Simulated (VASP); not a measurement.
These are HSE06 screened hybrid, VASP's PBE PAW potentials (set 64) (plane waves; VASP) values and carry that method's errors.

A VASP calculation is set up with these files.

File POSCAR:
```
Ga36HN36
1
    4.8683178927    -8.4321738171     0.0000000000
    4.8683178927     8.4321738171     0.0000000000
    0.0000000000     0.0000000000    10.5562839806
Ga N H
36 36 1
Direct
  0.2246791636   0.1113176343   0.2483423518
  0.1144158387   0.2239963961   0.0009012628
  0.2255129803   0.0997149546   0.7567362433
  0.1057759146   0.2197068523   0.4853580808
  0.2245644712   0.4469985678   0.2482769547
  0.1112666201   0.5576313065   0.0015648355
  0.2253737144   0.4594618599   0.7568084942
  0.1110890194   0.5560866795   0.4992903115
  0.2248272840   0.7791838000   0.2504852025
  0.1113993290   0.8872164137   0.0015802471
  0.2247103750   0.7792008857   0.7497528558
  0.1110685941   0.8886148998   0.4993132029
  0.5579775952   0.1124678866   0.2496519583
  0.4474970486   0.2231389677   0.0003703876
  0.5585891178   0.1123778364   0.7492868039
  0.4441494110   0.2215771709   0.4994254700
  0.5568086183   0.4452210632   0.2501506266
  0.4474759908   0.5578861433   0.0004078640
  0.5558140593   0.4447540335   0.7505764610
  0.4440232123   0.5561845122   0.4993594324
  0.5579491738   0.7791979530   0.2497214161
  0.4464020403   0.8899401842   0.9996158981
  0.5584976279   0.7797137717   0.7491841695
  0.4449465303   0.8893380710   0.4995513768
  0.8894030555   0.1115861192   0.2472020695
  0.7800177721   0.2240709420   0.9991398432
  0.8821671118   0.1078559840   0.7514758143
  0.7775707583   0.2231432750   0.4983066952
  0.8902221386   0.4457762885   0.2498138720
  0.7780744633   0.5558196279   0.9996369883
  0.8892185502   0.4465910032   0.7498243298
  0.7772034620   0.5553722841   0.4994868017
  0.8902627882   0.7782310070   0.2498286236
  0.7800100681   0.8894574549   0.9991871445
  0.8893182200   0.7762578878   0.7498705759
  0.7775279312   0.8880048524   0.4984259964
  0.2219228218   0.1106045826   0.4365991560
  0.1128437072   0.2232557121   0.1885252413
  0.2236748724   0.1104231503   0.9412915179
  0.1322899811   0.2330312599   0.6809227438
  0.2219153053   0.4449361795   0.4365804436
  0.1120322585   0.5571154946   0.1885563340
  0.2236079279   0.4467364112   0.9413542241
  0.1102658582   0.5579044643   0.6874278045
  0.2230935275   0.7783232393   0.4381966272
  0.1121139624   0.8886102232   0.1885819548
  0.2242767048   0.7788690742   0.9378182618
  0.1103476894   0.8860387905   0.6874388093
  0.5557718561   0.1116908512   0.4376506787
  0.4464739818   0.2230924739   0.1878293513
  0.5582658827   0.1122351461   0.9371178535
  0.4440260867   0.2210477261   0.6886278623
  0.5546727305   0.4441927621   0.4383493499
  0.4464569387   0.5570646465   0.1878578998
  0.5559187044   0.4447447176   0.9379571898
  0.4438023010   0.5564718381   0.6885793680
  0.5557452437   0.7777754322   0.4377423861
  0.4464029204   0.8900149980   0.1877271963
  0.5582540448   0.7795117556   0.9370613864
  0.4467942747   0.8902390416   0.6875176975
  0.8848353878   0.1091870972   0.4354264643
  0.7795354040   0.2235393307   0.1866956019
  0.8937243217   0.1136182564   0.9361559650
  0.7825228235   0.2242511396   0.6867102598
  0.8890742825   0.4450543476   0.4376202982
  0.7783818093   0.5560388300   0.1877453716
  0.8900985134   0.4457632528   0.9375247897
  0.7763041974   0.5549552228   0.6874756317
  0.8890666520   0.7776638423   0.4376529236
  0.7794799412   0.8896626093   0.1867230678
  0.8902346870   0.7779436700   0.9375874850
  0.7824628091   0.8917758309   0.6867590407
  0.2488775398   0.2913400295   0.6501361014
```

KPOINTS:
```
Automatic mesh
0
Gamma
1 1 1
0 0 0
```

INCAR:
```
AEXX  =  0.25
ALGO  =  Normal
EDIFF  =  1E-5
ENCUT  =  400
GGA  =  PE
HFSCREEN  =  0.2
ISIF  =  0
ISMEAR  =  0
ISYM  =  0
LASPH  =  .True.
LCHARG  =  .False.
LHFCALC  =  .True.
LMAXMIX  =  4
LREAL  =  Auto
LWAVE  =  .False.
NELECT  =  286.0
NELM  =  50
NELMIN  =  4
PREC  =  Normal
PRECFOCK  =  Fast
SIGMA  =  0.05
SYSTEM  =  Ga36HN36
```

POTCAR, in this order: Ga N H (PBE.64 set). Program: vasp_gam. Read from the step before: WAVECAR.

The resulting files:

**OSZICAR**
```
       N       E                     dE             d eps       ncg     rms          rms(c)
DAV:   1    -0.538160172413E+03   -0.53816E+03   -0.22433E+01   369   0.124E+01    0.965E+00
DAV:   2    -0.538399182477E+03   -0.23901E+00   -0.72985E-01   441   0.144E+00    0.660E+00
DAV:   3    -0.538361279446E+03    0.37903E-01   -0.27522E-02   414   0.443E-01    0.385E+00
DAV:   4    -0.538338640350E+03    0.22639E-01   -0.16575E-02   405   0.263E-01    0.218E+00
DAV:   5    -0.538331764686E+03    0.68757E-02   -0.48080E-03   414   0.138E-01    0.122E+00
DAV:   6    -0.538329334463E+03    0.24302E-02   -0.14320E-03   414   0.941E-02    0.673E-01
DAV:   7    -0.538328560685E+03    0.77378E-03   -0.52491E-04   405   0.566E-02    0.374E-01
DAV:   8    -0.538328301911E+03    0.25877E-03   -0.15746E-04   405   0.329E-02    0.208E-01
DAV:   9    -0.538328229558E+03    0.72353E-04   -0.10170E-04   405   0.212E-02    0.115E-01
DAV:  10    -0.538328208880E+03    0.20678E-04   -0.26549E-05   252   0.121E-02    0.643E-02
DAV:  11    -0.538328206730E+03    0.21499E-05   -0.34690E-05   207   0.108E-02
   1 F= -.53832821E+03 E0= -.53832820E+03  d E =-.154663E-04
```

OUTCAR:
```
------------------------ aborting loop because EDIFF is reached ----------------------------------------
  volume of cell :      866.68
      direct lattice vectors                 reciprocal lattice vectors
     4.868317893 -8.432173817  0.000000000     0.102704879 -0.059296690  0.000000000
     4.868317893  8.432173817  0.000000000     0.102704879  0.059296690  0.000000000
     0.000000000  0.000000000 10.556283981     0.000000000  0.000000000  0.094730305
  FREE ENERGIE OF THE ION-ELECTRON SYSTEM (eV)
  ---------------------------------------------------
  free  energy   TOTEN  =      -538.3282067298 eV

  energy  without entropy=     -538.3281912635  energy(sigma->0) =     -538.32819900

  exchange ACFDT corr.  =         0.00000000  see jH, gK, PRB 81, 115126
```
(Selected blocks of OUTCAR.)

OUTCAR:
```
 val. band max:        1.7234323191   @ k =   0.0000   0.0000   0.0000

 cond. band min:       2.0098322773   @ k =   0.0000   0.0000   0.0000


 Fermi energy:         1.8666360328

 k-point     1 :       0.0000    0.0000    0.0000
  band No.  band energies     occupation
      1     -15.7592      2.00000
      2     -15.0297      2.00000
      3     -14.3185      2.00000
      4     -14.2290      2.00000
      5     -13.9448      2.00000
      6     -13.9065      2.00000
      7     -13.8752      2.00000
      8     -13.8657      2.00000
      9     -13.8266      2.00000
     10     -13.6472      2.00000
     11     -13.2767      2.00000
     12     -13.2326      2.00000
     13     -13.2193      2.00000
     14     -13.2111      2.00000
     15     -13.2078      2.00000
     16     -13.1960      2.00000
     17     -13.1937      2.00000
     18     -13.1463      2.00000
     19     -13.1418      2.00000
     20     -13.1269      2.00000
     21     -13.1227      2.00000
     22     -12.9742      2.00000
     23     -12.6840      2.00000
     24     -12.5011      2.00000
     25     -12.4690      2.00000
     26     -12.4456      2.00000
     27     -12.4171      2.00000
     28     -12.4106      2.00000
     29     -12.4014      2.00000
     30     -12.3959      2.00000
     31     -12.3343      2.00000
     32     -12.3225      2.00000
     33     -12.3056      2.00000
     34     -12.2905      2.00000
     35     -12.2757      2.00000
     36     -12.2413      2.00000
     37      -5.5790      2.00000
     38      -5.2360      2.00000
     39      -4.6017      2.00000
     40      -4.5779      2.00000
     41      -4.5347      2.00000
     42      -4.4816      2.00000
     43      -4.4108      2.00000
     44      -4.3146      2.00000
     45      -4.2856      2.00000
     46      -4.2826      2.00000
     47      -4.2606      2.00000
     48      -4.2549      2.00000
     49      -4.0305      2.00000
     50      -3.9947      2.00000
     51      -3.9928      2.00000
...
```

The cell is charged, with a uniform compensating background. The supercell is sampled at Γ alone, which is coarse: total energies, pressure and levels can be off, energies of defects by several tenths of an eV.

The cell is a supercell with a defect, built from GaN (wurtzite): H_i, charge +3. Hydrogen can give up only one electron, so the other two are taken from the host's valence states. The level printed as "cond. band min" is such an emptied valence level, and its distance from "val. band max" isn't the band gap of GaN. The cell's shape comes from a PBE relaxation. The run is not spin-polarised, so no state with unpaired spins was tried.
